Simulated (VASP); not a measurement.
VASP runs on Li₃Au (space group Fm-3m) share one base input (PBEsol GGA, plane waves, VASP's PBE PAW potentials (set 64)) and change the settings named in each case.

### KPOINTS
```
Automatic mesh
0
Gamma
12 12 12
0 0 0
```

**POSCAR**
```
Li3Au
3.1067250
  0.0000000000   1.0000000000   1.0000000000
  1.0000000000   0.0000000000   1.0000000000
  1.0000000000   1.0000000000   0.0000000000
Li Au
3 1
Cartesian
  0.5000000000   0.5000000000   0.5000000000
  1.5000000000   1.5000000000   1.5000000000
  1.0000000000   1.0000000000   1.0000000000
  0.0000000000   0.0000000000   0.0000000000
```

**INCAR**
```
! general
SYSTEM  = Li3Au
PREC    = Accurate
ENCUT   = 400
LREAL   = F
LASPH   = T

! electronic loop
EDIFF   = 1E-6   ! SCF stop (eV)
NELM    = 100   ! most electronic steps
ALGO    = Normal
LMAXMIX = 6

! smearing
ISMEAR  = -1
SIGMA   = 0.05   ! width (eV)

! functional
GGA     = PS   ! PBEsol

! ions
ISIF    = 2

! output
LWAVE   = F
LCHARG  = F
```

POTCAR, in this order: Li_sv Au (PBE.64 set). Program: vasp_std.

```json
[
 {"change": "base run", "E(σ→0) (eV/atom)": "-2.8292", "pressure (GPa)": "-3.47", "−TS (eV)": "-0.0107"},
 {"change": "GGA removed, POTCAR Li_sv Au (LDA.64 set)", "E(σ→0) (eV/atom)": "-3.0494", "pressure (GPa)": "-5.67", "−TS (eV)": "-0.0108"},
 {"change": "GGA_COMPAT = .FALSE., LNONCOLLINEAR = .TRUE., LSORBIT = .TRUE., MAGMOM = 0.0 0.0 0.0 0.0 0.0 0.0 0.0 0.0 0.0 0.0 0.0 0.0, program vasp_ncl", "E(σ→0) (eV/atom)": "-2.9057", "pressure (GPa)": "-3.81", "−TS (eV)": "-0.0092"},
 {"change": "KPOINTS 1×1×1 Γ-centred mesh", "E(σ→0) (eV/atom)": "___", "pressure (GPa)": "___", "−TS (eV)": "___"}
]
```

Q: Fill in the missing entries.

A: 
- KPOINTS 1×1×1 Γ-centred mesh, E(σ→0) (eV/atom): -1.3473
- KPOINTS 1×1×1 Γ-centred mesh, pressure (GPa): 0.80
- KPOINTS 1×1×1 Γ-centred mesh, −TS (eV): -0.1910

Energies of different potentials or functionals have different zeros. At this cut-off the stress carries a Pulay error, which pulls relaxed volumes low.

The structure comes from a computed database's Li3Au entry; how it stands against other phases isn't given here. The cell was not relaxed at this level, and it may have been scaled.
